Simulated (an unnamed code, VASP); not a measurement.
# Cross-check of Si3Ge5 (amorphous Si0.375Ge0.625) between VASP and the unnamed code, part 3 of 3

One calculation is typed for both programs; each brings its own data sets. How far apart do they land? Of the first pair: The structure shown is the end of the unnamed-code relaxation below.

VASP 6.6.1 and the unnamed code.

So far. Step 3 (VASP: single point, PBE, relaxed atoms in a fixed cell …): The run ends at a pressure of 0.49 GPa, with forces up to 0.055 eV/Å. Step 6 (VASP: single point, PBE, start cell, pair 2): The run ends at a pressure of 1.82 GPa, with forces up to 0.20 eV/Å.

### 9. VASP: single point, PBE, start cell, pair 3

Level of this step: PBE; plane waves and PAW (Si, Ge_d) (VASP).

The same cell, functional, mesh and smearing now go to VASP, with its own data sets.

INCAR reads:

```
SYSTEM = Si3Ge5
PREC = Accurate
ENCUT = 410
EDIFF = 1E-06
NELM = 120
ISMEAR = 0
SIGMA = 0.05
LREAL = Auto
ALGO = Normal
GGA = PE
NBANDS = 432
LORBIT = 11
LWAVE = .FALSE.
LCHARG = .FALSE.
ISIF = 2
LASPH = .TRUE.
GGA_COMPAT = .FALSE.
EFERMI = MIDGAP
NCORE = 2
```

POSCAR reads:

```
Si3Ge5
1.0
   11.5387100000      0.0519700000      0.0717500000
    0.0548800000     11.8295400000      0.0366000000
    0.0721200000      0.0373200000     12.0397700000
Si Ge
27 45
Direct
    0.5616720898      0.9195230096      0.0341821717
    0.4889801410      0.4455294497      0.1227024517
    0.3660985864      0.1390485921      0.0882361746
    0.3180594235      0.3656880222      0.6202938308
    0.1779066007      0.5863034335      0.4355379294
    0.0832842595      0.8470733136      0.2970008124
    0.4166079306      0.8056000422      0.6235520628
    0.1451732688      0.4802414751      0.5980601772
    0.4308813121      0.0998492335      0.7807233680
    0.0634578025      0.6921131948      0.1774216251
    0.1169257783      0.5183340100      0.2618023061
    0.0839494458      0.7612860958      0.4735483781
    0.5128928376      0.2702366154      0.0367124354
    0.7149337235      0.7667178338      0.4133336129
    0.8700703845      0.0905269186      0.4123965129
    0.9731262443      0.0603459925      0.5777410639
    0.3755881825      0.5745715311      0.3822018386
    0.0940192575      0.2006598234      0.2277709598
    0.8980885803      0.9002483162      0.6726385185
    0.7198860441      0.6802364367      0.2358891842
    0.9615112676      0.3875736998      0.5924885915
    0.7213567944      0.9790917815      0.7423819467
    0.3123576422      0.7141058935      0.7696286610
    0.6914013492      0.8601076952      0.8973603326
    0.8776342223      0.8350759358      0.9706635563
    0.1977729609      0.2445040632      0.0656790737
    0.2281802967      0.7035707892      0.0649163043
    0.2896115042      0.8763716880      0.3128336481
    0.8099619981      0.3556696885      0.1312290614
    0.3743762791      0.0673859292      0.2840064367
    0.2450920945      0.5212884265      0.9823223771
    0.5558729381      0.7452337160      0.1323480899
    0.3710512201      0.3615510347      0.4215981125
    0.6037335628      0.7003894577      0.8022202968
    0.8772718491      0.6781992365      0.0997638371
    0.9347427804      0.2176007887      0.7048280836
    0.3863320490      0.9948875059      0.9501815892
    0.3696079698      0.7069303935      0.2205280479
    0.8993387205      0.1978998212      0.9779613160
    0.5281026015      0.6780479137      0.4973095071
    0.8720562456      0.3041019250      0.4285463787
    0.6886617684      0.0151830464      0.1608197514
    0.5293538985      0.9823259324      0.6437719100
    0.0251893181      0.8214159603      0.8204167390
    0.4899627391      0.4229919076      0.7244626492
    0.7601073890      0.1663639402      0.8196230804
    0.7872958579      0.5996708276      0.8321058932
    0.8876217557      0.0076110363      0.0786505535
    0.2344267376      0.1976374287      0.3739810936
    0.8826407469      0.5032202491      0.9851311666
    0.1172595645      0.6302597713      0.7374824535
    0.1009628207      0.2568233151      0.8641823045
    0.9758127303      0.3622720015      0.2592679330
    0.8409288442      0.5481825589      0.6417315176
    0.2376487406      0.8392262223      0.9107510379
    0.2553868633      0.8828718095      0.5187609800
    0.2750517517      0.4164026529      0.1595316771
    0.0718170125      0.4705518167      0.8777098676
    0.6617223328      0.4826232191      0.2411472489
    0.5602031587      0.2535813597      0.8369615321
    0.1811584608      0.0813425195      0.5477118537
    0.5802326199      0.5886457568      0.9977702128
    0.2569735526      0.1910059166      0.7109580441
    0.8812332438      0.7372468112      0.5469363851
    0.7019798007      0.9701096172      0.3635473881
    0.9889334682      0.0255029783      0.2576802227
    0.6437169846      0.2166097438      0.1809324754
    0.6310718413      0.5193341782      0.5926785117
    0.4167558374      0.5654138953      0.8589203631
    0.5523068602      0.2548168446      0.3786322900
    0.6846258361      0.4013928341      0.4294589613
    0.5272511255      0.0561123404      0.4398602316
```

KPOINTS reads:

```
Automatic mesh
0
Gamma
1 1 1
0 0 0
```

Potentials, in the order of the species: Si and Ge_d (PBE family, release 64).

On the command line:

```console
$ mpirun -np 8 vasp_gam
```

Numbers of over 12 decimals in the logs are rounded to 6 here.

What it wrote:

```text
[... set-up lines as in an earlier step ...]
 entering main loop
       N       E                     dE             d eps       ncg     rms          rms(c)
DAV:   1     0.147937043535E+05    0.14794E+05   -0.25177E+05   960   0.409E+03
DAV:   2     0.320871601476E+04   -0.11585E+05   -0.11227E+05   864   0.102E+03
DAV:   3     0.229440572340E+03   -0.29793E+04   -0.28132E+04   920   0.288E+02
DAV:   4    -0.298358814108E+03   -0.52780E+03   -0.49649E+03  1032   0.120E+02
[...]
DAV:  16    -0.334029304469E+03   -0.44742E-04   -0.35059E-04  1272   0.626E-02    0.580E-03
DAV:  17    -0.334029310589E+03   -0.61207E-05   -0.36968E-05   928   0.326E-02    0.319E-03
DAV:  18    -0.334029310774E+03   -0.18458E-06   -0.48725E-06   840   0.245E-02
   1 F= -.33402931E+03 E0= -.33402931E+03  d E =-.105185E-07
```

From OUTCAR (step 9):

```text
 POSITION                                       TOTAL-FORCE (eV/Angst)
 -----------------------------------------------------------------------------------
      6.53390     10.90800      0.48550         0.056798      0.009646      0.157245
      5.67550      5.30040      1.52870        -0.011495      0.073690      0.013857
      4.23830      1.66720      1.09370         0.220099      0.036387     -0.015316
      3.73480      4.36560      7.50440         0.080012     -0.098478      0.058884
      2.11640      6.96120      5.27800         0.003526     -0.071015     -0.027145
      1.02890     10.03590      3.61280         0.062634     -0.083829      0.020598
      4.89630      9.57480      7.56680         0.051317      0.044893      0.112767
      1.74460      5.71090      7.22850        -0.134503     -0.004038     -0.056675
      5.03360      1.23270      9.43430         0.096422      0.065519      0.127371
      0.78300      8.19730      2.16600        -0.031698      0.067647     -0.015679
      1.39650      6.14750      3.17940        -0.075899     -0.068319      0.091481
      1.04460      9.02770      5.73530         0.001008      0.124589      0.036286
      5.93560      3.22480      0.48870        -0.136555     -0.089045     -0.058595
      8.32130      9.12250      5.05580        -0.037664     -0.021743      0.009094
[...]
-----------------------------------------------------------------------------------
    total drift:                                0.002067     -0.006962      0.007031

  FREE ENERGIE OF THE ION-ELECTRON SYSTEM (eV)
  ---------------------------------------------------
  free  energy   TOTEN  =      -334.0293107739 eV

  energy  without entropy=     -334.0293107634  energy(sigma->0) =     -334.02931077
```

The run ends at a pressure of -0.26 GPa, with forces up to 0.23 eV/Å.

### 10. Side by side

Forces on 10 of the 72 atoms, those with the largest forces and the largest differences (eV/Å; atoms numbered as in POSCAR):

```
atom         unnamed x, y, z            VASP x, y, z
 Si3    0.223, 0.037, -0.010    0.220, 0.036, -0.015
 Si9     0.096, 0.066, 0.128     0.096, 0.066, 0.127
Si13  -0.136, -0.087, -0.063  -0.137, -0.089, -0.059
Si18   0.057, -0.188, -0.035   0.058, -0.185, -0.032
Si26    -0.116, 0.119, 0.028    -0.112, 0.116, 0.037
Ge35     0.032, 0.004, 0.014     0.038, 0.010, 0.018
Ge53    -0.045, 0.209, 0.052    -0.040, 0.205, 0.052
Ge62  -0.023, -0.054, -0.037  -0.027, -0.057, -0.030
Ge66    0.021, 0.167, -0.059    0.024, 0.167, -0.058
Ge71  -0.202, -0.091, -0.029  -0.204, -0.097, -0.029
```

The forces differ by 3.2 meV/Å r.m.s., which is 4.5 % of the r.m.s. force of 0.070 eV/Å (both taken over all components).

### 11. What came out

```json
{
  "difference in gap on the k mesh (single point, PBE, relaxed atoms in a fixed cell, pair 1)": "0.0015 eV",
  "r.m.s. force difference (single point, PBE, start cell, pair 2)": "3.4 meV/Å",
  "r.m.s. force difference (single point, PBE, start cell, pair 3)": "3.2 meV/Å"
}
```

What this shows: The r.m.s. force difference is 3.4 meV/Å (single point, PBE, start cell, pair 2), within the 12 meV/Å picked in this series as the mark of a large difference. 7 further pairs of this series are not shown here. Such differences can come from data sets, numerical settings and the points named under the comparisons, not from the functional's error against experiment.

[Lines on the potential files, build, host, timing and source positions are cut from VASP's logs without a mark.]

[Logs are printed without paths, hosts, clocks, repeated set-up lines and the standing remarks that a program may print on its own settings, such as how far it seeks lower states.]

[Hosts, paths, dates, database ids (printed as entryN), source tags and the programs' standing remarks are cut or masked in the printed files.]

[VASP runs that did not converge can be left out without a line of their own.]
